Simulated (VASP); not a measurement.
Computed with LDA (Ceperley-Alder, Perdew-Zunger), VASP's LDA PAW potentials (set 64) (plane waves; VASP).

A VASP calculation is set up with these files.

### INCAR
```
SYSTEM = GeMo3
PREC = Accurate
ENCUT = 400
EDIFF = 1E-7
NELM = 100
ALGO = Normal
LREAL = .FALSE.
LASPH = .TRUE.
ISMEAR = -5
LMAXMIX = 4
LWAVE = .FALSE.
LCHARG = .TRUE.
LORBIT = 11
NEDOS = 601
ISIF = 2
LEFG = .TRUE.
```

POSCAR:
```
GeMo3
1
    4.8796150976     0.0000000000     0.0000000000
    0.0000000000     4.8796150976     0.0000000000
    0.0000000000     0.0000000000     4.8796150976
Ge Mo
2 6
Direct
  0.0000000000   0.0000000000   0.0000000000
  0.5000000000   0.5000000000   0.5000000000
  0.2500000000   0.0000000000   0.5000000000
  0.7500000000   0.0000000000   0.5000000000
  0.5000000000   0.7500000000   0.0000000000
  0.5000000000   0.2500000000   0.0000000000
  0.0000000000   0.5000000000   0.7500000000
  0.0000000000   0.5000000000   0.2500000000
```

KPOINTS:
```
kpoints
0
G
 7 7 7
0 0 0
```

POTCAR, in this order: Ge_d Mo_sv (LDA.64 set). Program: vasp_std.

Output of the run:

**OSZICAR**
```
       N       E                     dE             d eps       ncg     rms          rms(c)
DAV:   1     0.153346787044E+04    0.15335E+04   -0.51913E+04  3756   0.295E+03
DAV:   2     0.124543323831E+03   -0.14089E+04   -0.13602E+04  2728   0.818E+02
DAV:   3    -0.728977666046E+02   -0.19744E+03   -0.18587E+03  2905   0.218E+02
DAV:   4    -0.882696022520E+02   -0.15372E+02   -0.14716E+02  3354   0.590E+01
DAV:   5    -0.887554786248E+02   -0.48588E+00   -0.48271E+00  3328   0.110E+01    0.448E+01
DAV:   6    -0.852717899875E+02    0.34837E+01   -0.97848E+00  2952   0.144E+01    0.125E+01
DAV:   7    -0.848910895044E+02    0.38070E+00   -0.12679E+00  3256   0.501E+00    0.282E+00
DAV:   8    -0.848332886862E+02    0.57801E-01   -0.17329E-01  3648   0.239E+00    0.301E-01
DAV:   9    -0.848314536393E+02    0.18350E-02   -0.18306E-02  3736   0.935E-01    0.234E-01
DAV:  10    -0.848313430624E+02    0.11058E-03   -0.17329E-03  3568   0.340E-01    0.774E-02
DAV:  11    -0.848313701072E+02   -0.27045E-04   -0.11486E-04  3696   0.842E-02    0.311E-02
DAV:  12    -0.848313686749E+02    0.14323E-05   -0.14144E-05  3120   0.206E-02    0.538E-03
DAV:  13    -0.848313641956E+02    0.44793E-05   -0.15116E-06  3248   0.927E-03    0.141E-03
DAV:  14    -0.848313637982E+02    0.39745E-06   -0.49322E-08  1888   0.193E-03    0.410E-04
DAV:  15    -0.848313640391E+02   -0.24093E-06   -0.13440E-08  1848   0.855E-04    0.128E-04
DAV:  16    -0.848313640605E+02   -0.21362E-07   -0.36181E-09  1792   0.459E-04
   1 F= -.84831364E+02 E0= -.84831364E+02  d E =0.000000E+00
```

OUTCAR:
```
------------------------ aborting loop because EDIFF is reached ----------------------------------------
  FORCE on cell =-STRESS in cart. coord.  units (eV):
  Direction    XX          YY          ZZ          XY          YZ          ZX
  --------------------------------------------------------------------------------------
  Total       -0.0419099     -0.0419099     -0.0419099      0.0000000      0.0000000     -0.0000000
  in kB       -0.5779237     -0.5779237     -0.5779237      0.0000000      0.0000000     -0.0000000
  external PRESSURE =      -0.5779237 kB  Pullay stress =       0.0000000 kB
  volume of cell :      116.19
      direct lattice vectors                 reciprocal lattice vectors
     4.879615098  0.000000000  0.000000000     0.204934197  0.000000000  0.000000000
     0.000000000  4.879615098  0.000000000     0.000000000  0.204934197  0.000000000
     0.000000000  0.000000000  4.879615098     0.000000000  0.000000000  0.204934197
  FREE ENERGIE OF THE ION-ELECTRON SYSTEM (eV)
  ---------------------------------------------------
  free  energy   TOTEN  =       -84.8313640605 eV

  energy  without entropy=      -84.8313640605  energy(sigma->0) =      -84.83136406

 total charge

# of ion       s       p       d       tot
------------------------------------------
    1        1.080   1.380  10.132  12.592
    2        1.080   1.380  10.132  12.592
    3        2.333   6.198   4.143  12.674
    4        2.333   6.198   4.143  12.674
    5        2.333   6.198   4.143  12.674
    6        2.333   6.198   4.143  12.674
    7        2.333   6.198   4.143  12.674
    8        2.333   6.198   4.143  12.674
--------------------------------------------------
tot         16.160  39.949  45.121 101.230

 Electric field gradients after diagonalization (V/A^2)
 (convention: |V_zz| > |V_xx| > |V_yy|)
----------------------------------------------------------------------
 ion       V_xx      V_yy      V_zz     asymmetry (V_yy - V_xx)/ V_zz
----------------------------------------------------------------------
   1       0.000     0.000    -0.000       0.015
   2      -0.000     0.000    -0.000      -0.187
   3     -18.818   -18.818    37.637       0.000
   4     -18.818   -18.818    37.637       0.000
   5     -18.818   -18.818    37.637       0.000
   6     -18.818   -18.818    37.637       0.000
   7     -18.818   -18.818    37.637       0.000
   8     -18.818   -18.818    37.637       0.000
```
(Selected blocks of OUTCAR.)

**OUTCAR**
```
 val. band max:       12.8273486234   @ k =   0.2857   0.0000   0.0000

 cond. band min:      12.7293713870   @ k =   0.4286   0.2857   0.1429


 Fermi energy:        12.7649948426

 k-point     1 :       0.0000    0.0000    0.0000
  band No.  band energies     occupation
      1     -48.2363      2.00000
      2     -48.1138      2.00000
      3     -48.1138      2.00000
      4     -47.7693      2.00000
      5     -47.7693      2.00000
      6     -47.7693      2.00000
      7     -23.7114      2.00000
      8     -23.7114      2.00000
      9     -23.5005      2.00000
     10     -22.6847      2.00000
     11     -22.6847      2.00000
     12     -22.6847      2.00000
     13     -22.1702      2.00000
     14     -22.1702      2.00000
     15     -22.1702      2.00000
     16     -22.1364      2.00000
     17     -22.1364      2.00000
     18     -22.1364      2.00000
     19     -22.0052      2.00000
     20     -22.0052      2.00000
     21     -22.0052      2.00000
     22     -21.2394      2.00000
     23     -21.2394      2.00000
     24     -21.2394      2.00000
     25     -12.1197      2.00000
     26     -12.1197      2.00000
     27     -12.1123      2.00000
     28     -12.1123      2.00000
     29     -12.1015      2.00000
     30     -12.1015      2.00000
     31     -12.1015      2.00000
     32     -12.1009      2.00000
     33     -12.1009      2.00000
     34     -12.1009      2.00000
     35       1.3207      2.00000
     36       2.7122      2.00000
     37       7.1766      2.00000
     38       7.1766      2.00000
     39       7.1766      2.00000
     40       7.6171      2.00000
     41       7.6171      2.00000
     42       7.6171      2.00000
     43       8.0626      2.00000
     44       8.0626      2.00000
     45       8.4350      2.00000
     46       9.5860      2.00000
     47       9.6147      2.00000
     48       9.6147      2.00000
     49       9.6147      2.00000
     50      10.5824      2.00000
     51      10.5824      2.00000
...
```

For a metal the tetrahedron method with Blöchl corrections gives inexact stress and forces.

The structure comes from a computed database's GeMo3 entry (Pm-3n); how it stands against other phases isn't given here. It was relaxed first.
